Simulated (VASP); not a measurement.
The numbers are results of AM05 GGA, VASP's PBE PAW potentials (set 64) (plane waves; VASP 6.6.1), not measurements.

VASP ran on this input.

**POSCAR**
```
YN
1
    0.0000000000     2.4400000000     2.4400000000
    2.4400000000     0.0000000000     2.4400000000
    2.4400000000     2.4400000000     0.0000000000
Y N
1 1
Direct
  0.0000000000   0.0000000000   0.0000000000
  0.5000000000   0.5000000000   0.5000000000
```

**INCAR**
```
SYSTEM = YN
PREC = Accurate
ENCUT = 520
EDIFF = 1E-6
NELM = 100
ALGO = Normal
LREAL = .FALSE.
LASPH = .TRUE.
ISMEAR = 0
SIGMA = 0.05
GGA = AM
LMAXMIX = 4
LWAVE = .FALSE.
LCHARG = .FALSE.
IBRION = 2
ISIF = 3
NSW = 60
EDIFFG = -0.01
```

**KPOINTS**
```
Automatic mesh
0
G
  8 8 8
```

POTCAR, in this order: Y_sv N (PBE.64 set). Program: vasp_std.

Output of the run:

File OUTCAR:
```
 ion  position               nearest neighbor table
   1  0.000  0.000  0.000-   2 2.44   2 2.44   2 2.44   2 2.44   2 2.44   2 2.44
   2  0.500  0.500  0.500-   1 2.44   1 2.44   1 2.44   1 2.44   1 2.44   1 2.44
  LATTYP: Found a face centered cubic cell.
 ALAT       =     4.8800000000
 Subroutine PRICEL returns:
 Original cell was already a primitive cell.
 Subroutine GETGRP returns: Found 48 space group operations
The static configuration has the point symmetry O_h .
The dynamic configuration has the point symmetry O_h .
 Subroutine INISYM returns: Found 48 space group operations
 Subroutine IBZKPT returns following result:
 Found     29 irreducible k-points:

 Following reciprocal coordinates:
            Coordinates               Weight
  0.000000  0.000000  0.000000      1.000000
  0.125000  0.000000  0.000000      8.000000
  0.250000  0.000000  0.000000      8.000000
  0.375000  0.000000  0.000000      8.000000
  0.500000  0.000000  0.000000      4.000000
  0.125000  0.125000  0.000000      6.000000
  0.250000  0.125000  0.000000     24.000000
  0.375000  0.125000  0.000000     24.000000
  0.500000  0.125000  0.000000     24.000000
 -0.375000  0.125000  0.000000     24.000000
 -0.250000  0.125000  0.000000     24.000000
 -0.125000  0.125000  0.000000     12.000000
  0.250000  0.250000  0.000000      6.000000
  0.375000  0.250000  0.000000     24.000000
  0.500000  0.250000  0.000000     24.000000
 -0.375000  0.250000  0.000000     24.000000
 -0.250000  0.250000  0.000000     12.000000
  0.375000  0.375000  0.000000      6.000000
  0.500000  0.375000  0.000000     24.000000
 -0.375000  0.375000  0.000000     12.000000
  0.500000  0.500000  0.000000      3.000000
  0.375000  0.250000  0.125000     24.000000
  0.500000  0.250000  0.125000     48.000000
 -0.375000  0.250000  0.125000     24.000000
  0.500000  0.375000  0.125000     24.000000
 -0.375000  0.375000  0.125000     48.000000
 -0.250000  0.375000  0.125000     24.000000
 -0.375000  0.500000  0.125000     12.000000
 -0.250000  0.500000  0.250000      6.000000
   k-points           NKPTS =     29   k-points in BZ     NKDIM =     29   number of bands    NBANDS=     12
   number of dos      NEDOS =    301   number of ions     NIONS =      2
   total plane-waves  NPLWV =  21952
   dimension x,y,z NGX =    28 NGY =   28 NGZ =   28
   dimension x,y,z NGXF=    56 NGYF=   56 NGZF=   56
   ions per type =               1   1
   PREC   = accura    normal or accurate (medium, high low for compatibility)
   ISTART =      0    job   : 0-new  1-cont  2-samecut
   ICHARG =      2    charge: 1-file 2-atom 10-const
   ISPIN  =      1    spin polarized calculation?
   LNONCOLLINEAR =      F non collinear calculations
   LSORBIT =      F    spin-orbit coupling
   INIWAV =      1    electr: 0-lowe 1-rand  2-diag
   ENCUT  =  520.0 eV  38.22 Ry    6.18 a.u.   6.42  6.42  6.42*2*pi/ulx,y,z
   NELM   =    100;   NELMIN=  2; NELMDL= -5     # of ELM steps
   EDIFF  = 0.1E-05   stopping-criterion for ELM
   LREAL  =      F    real-space projection
   NLSPLINE    = F    spline interpolate recip. space projectors
   LMAXMIX     =    4 max onsite mixed and CHGCAR
   VOSKOWN=      0    Vosko Wilk Nusair interpolation
   EDIFFG = -.1E-01   stopping-criterion for IOM
   NSW    =     60    number of steps for IOM
   NBLOCK =      1;   KBLOCK =     60    inner block; outer block
   IBRION =      2    ionic relax: 0-MD 1-quasi-New 2-CG
   NFREE  =      1    steps in history (QN), initial steepest desc. (CG)
   ISIF   =      3    stress and relaxation
   ISYM   =      2    0-nonsym 1-usesym 2-fastsym
   TEIN   =    0.0    initial temperature
   TEBEG  =    0.0;   TEEND  =   0.0 temperature during run
   SMASS  =  -3.00    Nose mass-parameter (am)
...
```

File OSZICAR:
```
       N       E                     dE             d eps       ncg     rms          rms(c)
DAV:   1     0.569384206019E+02    0.56938E+02   -0.88705E+03   704   0.135E+03
DAV:   2    -0.184249281704E+02   -0.75363E+02   -0.68535E+02   864   0.258E+02
DAV:   3    -0.218111798950E+02   -0.33863E+01   -0.33618E+01   892   0.490E+01
DAV:   4    -0.219290323943E+02   -0.11785E+00   -0.11782E+00   880   0.921E+00
DAV:   5    -0.219315601862E+02   -0.25278E-02   -0.25276E-02   900   0.112E+00    0.327E+01
DAV:   6    -0.188103004697E+02    0.31213E+01   -0.15805E+01   820   0.289E+01    0.328E+01
DAV:   7    -0.186410247749E+02    0.16928E+00   -0.12069E+00   848   0.836E+00    0.240E+01
DAV:   8    -0.186218234275E+02    0.19201E-01   -0.26358E-01   860   0.485E+00    0.806E+00
DAV:   9    -0.186109508526E+02    0.10873E-01   -0.39533E-02   824   0.174E+00    0.798E-01
DAV:  10    -0.186110377274E+02   -0.86875E-04   -0.71274E-04   852   0.277E-01    0.655E-01
DAV:  11    -0.186111813733E+02   -0.14365E-03   -0.73047E-04   764   0.300E-01    0.837E-02
DAV:  12    -0.186111799735E+02    0.13998E-05   -0.70185E-05   836   0.761E-02    0.106E-01
DAV:  13    -0.186111791957E+02    0.77776E-06   -0.61204E-06   868   0.215E-02
   1 F= -.18611179E+02 E0= -.18611122E+02  d E =-.186112E+02
       N       E                     dE             d eps       ncg     rms          rms(c)
DAV:   1    -0.187005577427E+02   -0.89378E-01   -0.19695E+00   964   0.122E+01    0.337E+00
DAV:   2    -0.186226944862E+02    0.77863E-01   -0.15263E-01   820   0.342E+00    0.131E+00
DAV:   3    -0.186070069325E+02    0.15688E-01   -0.86957E-02  1076   0.204E+00    0.150E+00
DAV:   4    -0.186070705734E+02   -0.63641E-04   -0.87029E-03   964   0.695E-01    0.976E-01
DAV:   5    -0.186098816687E+02   -0.28111E-02   -0.40564E-03  1136   0.373E-01    0.108E-01
DAV:   6    -0.186098676850E+02    0.13984E-04   -0.39322E-04   924   0.162E-01    0.989E-02
DAV:   7    -0.186099623140E+02   -0.94629E-04   -0.11220E-04  1064   0.932E-02    0.553E-03
DAV:   8    -0.186099617284E+02    0.58560E-06   -0.55736E-06   724   0.180E-02
   2 F= -.18609962E+02 E0= -.18609825E+02  d E =0.121747E-02
       N       E                     dE             d eps       ncg     rms          rms(c)
DAV:   1    -0.186402128230E+02   -0.30251E-01   -0.56427E-01   960   0.650E+00    0.179E+00
DAV:   2    -0.186177972667E+02    0.22416E-01   -0.46971E-02   848   0.192E+00    0.739E-01
DAV:   3    -0.186132871133E+02    0.45102E-02   -0.28182E-02  1052   0.111E+00    0.820E-01
DAV:   4    -0.186134611061E+02   -0.17399E-03   -0.19851E-03   944   0.336E-01    0.542E-01
DAV:   5    -0.186142946841E+02   -0.83358E-03   -0.11216E-03  1120   0.214E-01    0.567E-02
DAV:   6    -0.186143089190E+02   -0.14235E-04   -0.14946E-04  1036   0.930E-02    0.542E-02
DAV:   7    -0.186143189970E+02   -0.10078E-04   -0.21527E-05   860   0.497E-02    0.318E-03
DAV:   8    -0.186143193390E+02   -0.34201E-06   -0.15058E-06   668   0.966E-03
   3 F= -.18614319E+02 E0= -.18614226E+02  d E =-.314014E-02
```

OUTCAR:
```
------------------------ aborting loop because EDIFF is reached ----------------------------------------
  FORCE on cell =-STRESS in cart. coord.  units (eV):
  Direction    XX          YY          ZZ          XY          YZ          ZX
  --------------------------------------------------------------------------------------
  Total       -0.0035936     -0.0035936     -0.0035936      0.0000000      0.0000000      0.0000000
  in kB       -0.2010690     -0.2010690     -0.2010690      0.0000000      0.0000000      0.0000000
  external PRESSURE =      -0.2010690 kB  Pullay stress =       0.0000000 kB
  volume of cell :       28.64
      direct lattice vectors                 reciprocal lattice vectors
     0.000000000  2.428229867  2.428229867    -0.205911313  0.205911313  0.205911313
     2.428229867 -0.000000000  2.428229867     0.205911313 -0.205911313  0.205911313
     2.428229867  2.428229867  0.000000000     0.205911313  0.205911313 -0.205911313
 POSITION                                       TOTAL-FORCE (eV/Angst)
 -----------------------------------------------------------------------------------
      0.00000      0.00000      0.00000        -0.000000     -0.000000     -0.000000
      2.42823      2.42823      2.42823         0.000000      0.000000      0.000000
 -----------------------------------------------------------------------------------
    total drift:                                0.000000      0.000000      0.000000
  FREE ENERGIE OF THE ION-ELECTRON SYSTEM (eV)
  ---------------------------------------------------
  free  energy   TOTEN  =       -18.6143193390 eV

  energy  without entropy=      -18.6141322761  energy(sigma->0) =      -18.61422581

 reached required accuracy - stopping structural energy minimisation
```
(Selected blocks of OUTCAR.)

**CONTCAR**
```
YN
   1.00000000000000
     0.0000000000000000    2.4282298672068570    2.4282298672068570
     2.4282298672068570   -0.0000000000000000    2.4282298672068570
     2.4282298672068570    2.4282298672068570    0.0000000000000000
  Y               N
     1     1
Direct
     0.0000000000000000    0.0000000000000000    0.0000000000000000
     0.5000000000000000    0.5000000000000000    0.5000000000000000
```

The compound is YN in the rock salt structure. This run relaxes it. Symmetry was kept, so distortions that lower it aren't found.
